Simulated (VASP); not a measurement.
Data:

```yaml
crystal:
  lattice:
    - [3.35773, 0.00000, 0.00000]
    - [0.00000, 4.05378, 0.00000]
    - [0.00000, 0.00000, 8.11048]
  atoms:
    - { symbol: Ti, position: [0.00000, 0.50000, 0.93079] }
    - { symbol: Ti, position: [0.50000, 0.00000, 0.06921] }
    - { symbol: Br, position: [0.50000, 0.50000, 0.68798] }
    - { symbol: Br, position: [0.00000, 0.00000, 0.31202] }
    - { symbol: O, position: [0.00000, 0.00000, 0.93470] }
    - { symbol: O, position: [0.50000, 0.50000, 0.06530] }
```

The numbers are results of PBEsol GGA, VASP's PBE PAW potentials (set 64) (plane waves; VASP), not measurements. Settings: 520 eV cut-off, 10×9×5 Γ-centred mesh, tetrahedra with Blöchl corrections, potentials Ti_sv Br O.

The run is without spin polarisation, though Ti³⁺ (d¹) carries a local moment in this compound, so the field gradients are those of a non-magnetic state, not of one with local moments. The cores are frozen, which also limits the accuracy of field gradients.

Question: Give the principal components of the electric field gradient (V/Å²) and the asymmetry η at each nucleus, ordered as |Vzz| ≥ |Vxx| ≥ |Vyy|.

Answer: 
```json
[
 {"atom": "Ti1", "Vxx": "-44.1", "Vyy": "-13.6", "Vzz": "57.7", "η": "0.53"},
 {"atom": "Ti2", "Vxx": "-44.1", "Vyy": "-13.6", "Vzz": "57.7", "η": "0.53"},
 {"atom": "Br3", "Vxx": "103.5", "Vyy": "91.3", "Vzz": "-194.8", "η": "0.06"},
 {"atom": "Br4", "Vxx": "103.5", "Vyy": "91.3", "Vzz": "-194.8", "η": "0.06"},
 {"atom": "O5", "Vxx": "-2.4", "Vyy": "-1.1", "Vzz": "3.5", "η": "0.39"},
 {"atom": "O6", "Vxx": "-2.4", "Vyy": "-1.1", "Vzz": "3.5", "η": "0.39"}
]
```

The structure comes from a computed database's TiBrO entry (Pmmn); how it stands against other phases isn't given here. It was relaxed first, and its two in-plane axes are clearly more unequal than in the real crystal, so the field gradients belong to this distorted cell.
